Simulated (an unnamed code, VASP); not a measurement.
**Cross-check of MgS between VASP and the unnamed code**

Wanted: the spread between two codes on one cell, functional and k mesh. The cell is generated by rule, not measured, and may not be a known phase. The structure shown is the end of the unnamed-code relaxation below.

Program: the unnamed code. Level of theory: plane waves, with VASP 6.6.1 beside it; PBE. Results are calculated unless marked as measured.

The structure was built from a prototype and need not be the compound's stable phase.

### Step 1. Set-up

It takes space group I4/mmm (No. 139, tetragonal). Conventional cell: a = 3.833 Å, b = 3.833 Å, c = 5.123 Å, α = 90.00°, β = 90.00°, γ = 90.00°. S has 6 Mg at 2.56 to 2.71 Å nearest. Nearest to Mg lie 6 S at 2.56 to 2.71 Å. Farther neighbours and most contacts between anions are not listed.

### Step 2. The unnamed code: relaxation, PBE

The unnamed code runs on its default PAW (the set named soft_2) files.

This run makes the geometry at which the two programs are then compared.

Contents of input.yaml:

```yaml
crystal:
  lattice:
    - [3.833, 0.0, 0.0]
    - [0.0, 3.833, 0.0]
    - [0.0, 0.0, 5.0965235908]
  atoms:
    - { symbol: S, position: [0.0, 0.0, 0.0] }
    - { symbol: Mg, position: [0.5, 0.5, 0.0] }
    - { symbol: S, position: [0.5, 0.5, 0.5] }
    - { symbol: Mg, position: [0.0, 0.0, 0.5] }
kpoints:
  mp_grid: { grid: [6, 6, 6] }
scf:
  occupations: { method: fixed }
  max_iter: 120
hamiltonian:
  xc: pbe
output: {}
relax:
  f_tol: 0.01
  max_steps: 40
  cell: { fix: [a, b, angles] }
```

Run with:

```
> dft run input.yaml --threads 4 --pin off --max-ram 10240MiB --backend cpu --events-out ev --progress --plain --runs-dir out
```

Numbers of over 12 decimals in the logs are rounded to 6 here.

Log:

```text
Engine: dft, aarch64-unknown-linux-gnu
Pseudopotentials: kind: paw
Pseudopotential: S, paw, valence charge 6, recommended cutoff 420 eV (normal), S.paw
Pseudopotential: Mg, paw, valence charge 10, recommended cutoff 420 eV (normal), Mg.paw
Functional definition: PBE
  parameter kappa = 0.804
  parameter beta = 0.066725
  exchange = pbe_x(kappa = kappa, mu = beta*pi^2/3)
  correlation = pbe_c(beta = beta)
Crystal: 4 atoms, lattice volume = 74.878 Å³
Basis set: ecut = 420 eV, 1481 PW (Γ), exchange–correlation on 54×54×72 points (8 copies of the dense FFT grid, shifted against one another)
Bands: 20, of which v1, the nominal top of the filled ones, is band 16 counted from 1 (15 counted from 0)
Symmetry: 32 space group operations
Space group: I4/mmm (ITA 139), of the structure as read, at distance tolerance 4.2e-5 Å
k-points: 40 of 216
Non-local potential: S, projectors of the file, l = 0: 2, l = 1: 2, l = 2: 2
Non-local potential: Mg, projectors of the file, l = 0: 3, l = 1: 2, l = 2: 1
PAW form: soft (Blöchl's): semilocal exchange-correlation on the pseudo side does not see the compensation charge
PAW one-centre angular grid: S, 110 points (default); XC on 64 Gauss nodes
PAW one-centre angular grid: Mg, 110 points (default); XC on 64 Gauss nodes
Initial density: superposition of atomic densities (neutral atoms: chi_scale 0, normalization atom), corrected by the library's trained network
Initial wavefunctions: pseudopotential atomic-orbital guess
Functional: x = pbe(κ = 0.804, μ = 0.219515), c = pbe(β = 0.066725)
SCF iter   1: F=—  HF=-5657.418145 eV  |F-HF|=—  |Δ(HF+E_count)|=         —  Δρ=5.28e-4  dr2=1.43e-4  ethr=1.77e-3  ⟨swp⟩=4.9  Hψ=3320  notcnv=0  defer=77
preconditioner: auto → Resta (q_TF=auto, 2.368 Å⁻¹)  ε∞=4.0  [insulator: Δε(μ)=2.419 eV  Ē_g=9.922 eV  n_scr=18 (ndim 8)  ℏωp=17.2 eV  f_vac=0.000  ε∞_Penn≈4.0]
SCF iter   2: F=—  HF=-5657.415947 eV  |F-HF|=—  |Δ(HF+E_count)|=   2.20e-3  Δρ=4.20e-4  dr2=1.95e-4  ethr=4.47e-7  ⟨swp⟩=3.0  Hψ=1974  notcnv=0  defer=80
SCF iter   3: F=—  HF=-5657.415929 eV  |F-HF|=—  |Δ(HF+E_count)|=   1.74e-5  Δρ=2.19e-4  dr2=4.97e-5  ethr=4.47e-7  ⟨swp⟩=2.0  Hψ=1025  notcnv=0  defer=77
SCF iter   4: F=—  HF=-5657.416201 eV  |F-HF|=—  |Δ(HF+E_count)|=   2.72e-4  Δρ=6.03e-5  dr2=2.16e-6  ethr=1.55e-7  ⟨swp⟩=2.0  Hψ=1111  notcnv=0  defer=14
SCF iter   5: F=—  HF=-5657.416201 eV  |F-HF|=—  |Δ(HF+E_count)|=   5.47e-8  Δρ=2.34e-5  dr2=4.21e-7  ethr=6.75e-9  ⟨swp⟩=2.5  Hψ=1084  notcnv=0  defer=16
SCF iter   6: F=-5657.416201 eV  HF=-5657.416201 eV  |F-HF|=2.29e-8  |Δ(HF+E_count)|=   1.21e-7  Δρ=5.97e-6  dr2=2.98e-8  ethr=3.13e-10  ⟨swp⟩=4.0  Hψ=2562  notcnv=0
SCF 1 converged in 6 iterations: F = -5657.416201 eV  dr2 = 2.98e-8
  greatest PAW one-centre occupation: 1.000 electrons in one spin orbital (limit 2), on the Mg atom at site 3 (counted from 0), in its partial waves of l = 0
relax step   1: F+E_penalty+E_count = -5657.41620087 eV  Δ(F+E_penalty+E_count) = +0.000e0 eV  max|allowed force component| = 1.918e-29 eV/Å  Δτ_max = 0.0000 Å  P = -2.555 GPa  Ω = 74.878 Å³  fix = [a, b, alpha, beta, gamma]  reactions: a -4.245, b -4.245 GPa  (6 SCF iters, dr2 threshold 1.00e-7 eV, accepted)
[...]
relax step   2: F+E_penalty+E_count = -5657.41697437 eV  Δ(F+E_penalty+E_count) = -7.735e-4 eV  max|allowed force component| = 5.621e-30 eV/Å  Δτ_max = 0.0000 Å  P = -2.773 GPa  Ω = 75.084 Å³  energy of the carried Pulay correction = -4.705e-6 eV  fix = [a, b, alpha, beta, gamma]  reactions: a -4.351, b -4.351 GPa  (3 SCF iters, dr2 threshold 4.00e-7 eV, accepted)
[...]
relax step   3: F+E_penalty+E_count = -5657.41718757 eV  Δ(F+E_penalty+E_count) = -2.132e-4 eV  max|allowed force component| = 5.004e-30 eV/Å  Δτ_max = 0.0000 Å  P = -2.956 GPa  Ω = 75.262 Å³  energy of the carried Pulay correction = -8.734e-6 eV  fix = [a, b, alpha, beta, gamma]  reactions: a -4.440, b -4.440 GPa  (3 SCF iters, dr2 threshold 3.65e-7 eV, accepted)
[...]
relax step   4: F+E_penalty+E_count = -5657.41719649 eV  Δ(F+E_penalty+E_count) = -8.917e-6 eV  max|allowed force component| = 2.118e-29 eV/Å  Δτ_max = 0.0000 Å  P = -2.956 GPa  Ω = 75.262 Å³  fix = [a, b, alpha, beta, gamma]  reactions: a -4.440, b -4.440 GPa  stress off target by 1.16e-2 GPa on what of the cell is left free  SCF on the basis re-selected at this cell (its energy is not comparable with the rows above)  (5 SCF iters)
basis re-selected at this cell: Δ(F+E_penalty+E_count) = -8.917e-6 eV, ΔP = +0.000 GPa vs the last step (what re-selecting the basis moved, of the pressure what is left beyond the Pulay correction that the steps carried, after the strain that the cell walked since its last selection, with what the two solves' SCF thresholds leave and, on support functions, any second-order correction that the steps lacked; it is no m [...]
SCF converged after 5 iterations
Free energy (F): -5657.417196 eV
Harris-Foulkes:  -5657.417196 eV  (|F-HF|=2.36e-11)
Internal energy: -5657.417196 eV  (E = F + TS)
E sigma→0 (E₀):  -5657.417196 eV
Fermi energy:    5.730885 eV
--- Per-component energies (eV) ---
  E_band       = -686.861314
  E_kinetic    = 367.540378
  E_local      = -3401.567479  (includes V_loc(G=0)·N_el)
  E_nonlocal   = 246.687395
  E_hartree    = 1210.402655
  E_xc         = -254.101832
  E_vxc        = -252.211114  (∫ρ·V_xc dr)
  E_paw        = -1786.479757  (= ΣΔE_a)
  E_vpaw       = -68.115861  (= ΣTr[D̂ρ^β])
  E_aug_tail   = -0.000002  (compensation charges beyond the density's cutoff)
  E_ewald      = -2039.898555
  E_smearing   = -0.000000  (= −TS)
  E_closure    = -0.000000  (closes the sum)
  Σ components = -5657.417196   (vs F -5657.417196, Δ=0.00e0)
--- Forces (eV/Å), atoms counted from 1 ---
  atom   1  S     -0.00000000    -0.00000000     0.00000000
  atom   2  Mg    -0.00000000    -0.00000000     0.00000000
  atom   3  S      0.00000000     0.00000000     0.00000000
  atom   4  Mg     0.00000000     0.00000000     0.00000000
  max |Σ_I F_I| component: 3.62e-30 eV/Å
--- Stress (GPa, compression-positive) ---
       -4.439727       0.000000       0.000000
        0.000000      -4.439727       0.000000
        0.000000       0.000000       0.011553
  P = ⅓ Tr σ = -2.9560 GPa (-29.560 kbar)
--- Relaxed structure (3 steps of the walk, 3 accepted, 1 SCFs on fresh bases) ---
  F+E_penalty+E_count = -5657.41719649 eV   max|allowed force component| = 2.118e-29 eV/Å   (the final SCF, on the basis selected at the relaxed cell)
  cell:  # Å, volume = 75.2616 Å³
    - [3.833, 0, 0.0]
    - [0, 3.833, 0.0]
    - [0.0, 0.0, 5.122665]
  atoms:
    - { symbol: S, position: [0.0, 0, 0.0] }
    - { symbol: Mg, position: [0.5, 0.5, 0.0] }
    - { symbol: S, position: [0.5, 0.5, 0.5] }
    - { symbol: Mg, position: [0.0, 0, 0.5] }
```

It took 2.2 s on 4 threads of Arm Neoverse V2, shared host; peak memory 0.36 GiB.

### Step 3. VASP: single point, PBE

The same cell, functional and mesh now go to VASP, with its own data sets.

Lines of VASP's logs that name or quote its potential files are left out.

Contents of INCAR:

```
SYSTEM = MgS
PREC = Accurate
ENCUT = 600
EDIFF = 1E-06
NELM = 120
ISMEAR = 0
SIGMA = 0.01
LREAL = .FALSE.
ALGO = Normal
GGA = PE
NBANDS = 14
LORBIT = 11
LWAVE = .FALSE.
LCHARG = .FALSE.
ISIF = 2
LASPH = .TRUE.
GGA_COMPAT = .FALSE.
EFERMI = MIDGAP
```

Contents of POSCAR:

```
MgS
1.0
    3.8330000000      0.0000000000      0.0000000000
    0.0000000000      3.8330000000      0.0000000000
    0.0000000000      0.0000000000      5.1226653245
S Mg
2 2
Direct
    0.0000000000      0.0000000000      0.0000000000
    0.5000000000      0.5000000000      0.5000000000
    0.5000000000      0.5000000000      0.0000000000
    0.0000000000      0.0000000000      0.5000000000
```

Contents of KPOINTS:

```
Automatic mesh
0
Gamma
6 6 6
0 0 0
```

PAW data sets: S and Mg (PBE family, release 64).

Run with:

```
> mpirun -np 1 vasp_std
```

Log:

```text
[banner, memory and clock lines left out]
running    1 mpi-ranks, on    1 nodes
 distrk:  each k-point on    1 cores,    1 groups
 distr:  one band on    1 cores,    1 groups

 POSCAR found type information on POSCAR S Mg
 POSCAR found :  2 types and       4 ions
 LDA part: xc-table for (Slater+PW92), standard interpolation
 POSCAR, INCAR and KPOINTS ok, starting setup
 FFT: planning ... GRIDC
 FFT: planning ... GRID_SOFT
 FFT: planning ... GRID
 WAVECAR not read
 entering main loop
       N       E                     dE             d eps       ncg     rms          rms(c)
DAV:   1     0.573858225785E+02    0.57386E+02   -0.65089E+03  1120   0.104E+03
DAV:   2    -0.128893031694E+02   -0.70275E+02   -0.62908E+02  1650   0.150E+02
DAV:   3    -0.177490998037E+02   -0.48598E+01   -0.48343E+01  1492   0.411E+01
DAV:   4    -0.178007917104E+02   -0.51692E-01   -0.51677E-01  1378   0.531E+00
DAV:   5    -0.178016148208E+02   -0.82311E-03   -0.82307E-03  1498   0.672E-01    0.589E+00
DAV:   6    -0.170061156755E+02    0.79550E+00   -0.13592E+00  1222   0.571E+00    0.451E+00
DAV:   7    -0.169219037003E+02    0.84212E-01   -0.35690E-01  1426   0.303E+00    0.301E+00
DAV:   8    -0.169213036741E+02    0.60003E-03   -0.29135E-02  1288   0.122E+00    0.124E+00
DAV:   9    -0.169205788537E+02    0.72482E-03   -0.19232E-03  1378   0.325E-01    0.229E-01
DAV:  10    -0.169206615042E+02   -0.82650E-04   -0.37833E-04  1432   0.112E-01    0.190E-02
DAV:  11    -0.169206572675E+02    0.42367E-05   -0.27642E-05  1396   0.289E-02    0.219E-02
DAV:  12    -0.169206566082E+02    0.65926E-06   -0.23687E-06  1236   0.919E-03
   1 F= -.16920657E+02 E0= -.16920657E+02  d E =0.000000E+00
```

From OUTCAR (step 3):

```text
ion  position               nearest neighbor table
   1  0.000  0.000  0.000-   4 2.56   4 2.56   3 2.71   3 2.71   3 2.71   3 2.71
   2  0.500  0.500  0.500-   3 2.56   3 2.56   4 2.71   4 2.71   4 2.71   4 2.71
   3  0.500  0.500  0.000-   2 2.56   2 2.56   1 2.71   1 2.71   1 2.71   1 2.71
   4  0.000  0.000  0.500-   1 2.56   1 2.56   2 2.71   2 2.71   2 2.71   2 2.71

  LATTYP: Found a simple tetragonal cell.
 ALAT       =     3.8330000000
 C/A-ratio  =     1.3364636902

 Subroutine GETGRP returns: Found 16 space group operations
 (whereof 16 operations were pure point group operations)

The static configuration has the point symmetry D_4h.

 Found     40 irreducible k-points:

   k-points           NKPTS =     40   k-points in BZ     NKDIM =     40   number of bands    NBANDS=     14

   dimension x,y,z NGX =    32 NGY =   32 NGZ =   42
   dimension x,y,z NGXF=    64 NGYF=   64 NGZF=   84

   ENCUT  =  600.0 eV  44.10 Ry    6.64 a.u.   7.66  7.66 10.23*2*pi/ulx,y,z

   NELECT =      16.0000    total number of electrons

 k-points in reciprocal lattice and weights: Automatic mesh
   0.00000000  0.00000000  0.00000000       0.005
   0.16666667  0.00000000  0.00000000       0.019
   0.33333333  0.00000000  0.00000000       0.019
   0.50000000  0.00000000  0.00000000       0.009
   0.16666667  0.16666667  0.00000000       0.019
   0.33333333  0.16666667  0.00000000       0.037
   0.50000000  0.16666667  0.00000000       0.019
   0.33333333  0.33333333  0.00000000       0.019
   0.50000000  0.33333333  0.00000000       0.019
[...]
0.50000000  0.33333333  0.50000000       0.019
   0.50000000  0.50000000  0.50000000       0.005

 average (electrostatic) potential at core
       1 -86.6513       2 -86.6513       3 -37.6144       4 -37.6144

 E-fermi :   4.4441

 k-point     1 :       0.0000    0.0000    0.0000
  band No.  band energies     occupation
    ...
      4       1.4639      2.00000
      5       1.4639      2.00000
      6       2.9673      2.00000
      7       3.2363      2.00000
      8       3.2363      2.00000
      9       5.6519      0.00000
     10       6.3663      0.00000
     11       7.6094      0.00000
     12      10.9730      0.00000
     13      10.9730      0.00000
    ...

 k-point     2 :       0.1667    0.0000    0.0000
  band No.  band energies     occupation
    ...
      4       0.7593      2.00000
      5       1.6068      2.00000
      6       2.2232      2.00000
      7       2.6851      2.00000
      8       3.1780      2.00000
      9       6.2828      0.00000
     10       7.3589      0.00000
     11       8.5444      0.00000
     12      10.5891      0.00000
     13      11.2405      0.00000
    ...

 k-point     3 :       0.3333    0.0000    0.0000
  band No.  band energies     occupation
    ...
      4       0.0965      2.00000
      5       0.7819      2.00000
      6       1.9226      2.00000
      7       1.9975      2.00000
      8       2.9493      2.00000
      9       7.2914      0.00000
     10       8.7731      0.00000
     11      10.3153      0.00000
     12      10.4170      0.00000
     13      10.4352      0.00000
    ...

  Total       -2.1931548     -2.1931548     -0.1209740      0.0000000      0.0000000     -0.0000000
  in kB      -46.6881046    -46.6881046     -2.5753063      0.0000000      0.0000000     -0.0000000
  external PRESSURE =     -31.9838385 kB  Pullay stress =       0.0000000 kB

  energy-cutoff  :      600.00
  volume of cell :       75.26
      direct lattice vectors                 reciprocal lattice vectors
     3.833000000  0.000000000  0.000000000     0.260892252  0.000000000  0.000000000
     0.000000000  3.833000000  0.000000000     0.000000000  0.260892252  0.000000000
     0.000000000  0.000000000  5.122665324     0.000000000  0.000000000  0.195210879

 POSITION                                       TOTAL-FORCE (eV/Angst)
 -----------------------------------------------------------------------------------
      0.00000      0.00000      0.00000         0.000000     -0.000000      0.000000
      1.91650      1.91650      2.56133        -0.000000      0.000000     -0.000000
      1.91650      1.91650      0.00000         0.000000     -0.000000      0.000000
      0.00000      0.00000      2.56133         0.000000     -0.000000      0.000000
 -----------------------------------------------------------------------------------
    total drift:                                0.000000      0.000000     -0.000000

  FREE ENERGIE OF THE ION-ELECTRON SYSTEM (eV)
  ---------------------------------------------------
  free  energy   TOTEN  =       -16.9206566082 eV

  energy  without entropy=      -16.9206566082  energy(sigma->0) =      -16.92065661

 total charge
# of ion       s       p       d       tot
------------------------------------------
    1        1.315   2.473   0.000   3.788
    2        1.315   2.473   0.000   3.788
    3        0.132   0.115   0.034   0.282
    4        0.132   0.115   0.034   0.282
--------------------------------------------------
tot          2.894   5.177   0.068   8.139

[... 3 further parts left out ...]
```

The run ends at a pressure of -3.20 GPa.

### Step 4. Differences

Known differences besides the potentials themselves: fixed occupations in the unnamed code, narrow Gaussian smearing in VASP; the data sets hold 32 valence electrons in the unnamed code (on its default PAW (the set named soft_2) files) and 16 in VASP; the cutoff is 420 eV in the unnamed code and 600 eV in VASP; the unnamed code's pressure holds a Pulay correction, VASP's none. Total energies have different zeros and are not compared.

Compared:

| quantity | unnamed code | VASP | difference |
| --- | --- | --- | --- |
| pressure (GPa) | -2.96 | -3.20 | +0.24 |
| gap on the k mesh (eV) | 2.433 | 2.416 | +0.017 |

A gap on the mesh is an upper bound, since the band edges may lie between its points.

### Step 5. What came out

* difference in gap on the k mesh (single point, PBE): 0.017 eV

The difference in gap on the k mesh is 0.017 eV (single point, PBE), within the 0.08 eV picked in this series as the mark of a large difference. The data sets hold unlike numbers of valence electrons (32 in the unnamed code and 16 in VASP), so part of the differences may come from the potentials. How closely two codes agree says nothing of how well the functional describes the real material.

[Lines on the potential files, build, host, timing and source positions are cut from VASP's logs without a mark.]

[Logs are printed without paths, hosts, clocks, repeated set-up lines and the standing remarks that a program may print on its own settings, such as how far it seeks lower states.]

[Hosts, paths, dates, database ids (printed as entryN), source tags and the programs' standing remarks are cut or masked in the printed files.]

[VASP runs that did not converge can be left out without a line of their own.]
